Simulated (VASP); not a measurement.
A cell of BeO (wurtzite) near equilibrium:

```
BeO
1.0
    1.34756    -2.33403     0.00000
    1.34756     2.33403     0.00000
    0.00000     0.00000     4.37509
Be O
2 2
Direct
  0.66667   0.33333   0.50006
  0.33333   0.66667   0.00006
  0.66667   0.33333   0.87794
  0.33333   0.66667   0.37794
```

Level of theory: PBEsol GGA, VASP's PBE PAW potentials (set 64) (plane waves; VASP 6.6.1).

```json
[
 {"run": "as it is", "ΔE (meV/atom)": "0.0", "σxx": "-0.09", "σyy": "-0.09", "σzz": "0.00", "largest shear component, with its sign (GPa)": "0.00", "largest force (eV/Å)": "0.004"},
 {"run": "after one change", "ΔE (meV/atom)": "3.5", "σxx": "-8.87", "σyy": "-2.08", "σzz": "-1.48", "largest shear component, with its sign (GPa)": "0.00", "largest force (eV/Å)": "0.110"}
]
```
Stress is in GPa, positive when the cell is compressed.

Question: Which change was made?
A) uniaxial strain of +2.0 % along x
B) shear strain γ_yz = +2.0 % with the ions relaxed
C) uniaxial strain of -4.0 % along x
D) shear strain γ_xz = +4.0 %

Answer: A, uniaxial strain of +2.0 % along x

The compound is BeO in the wurtzite structure.
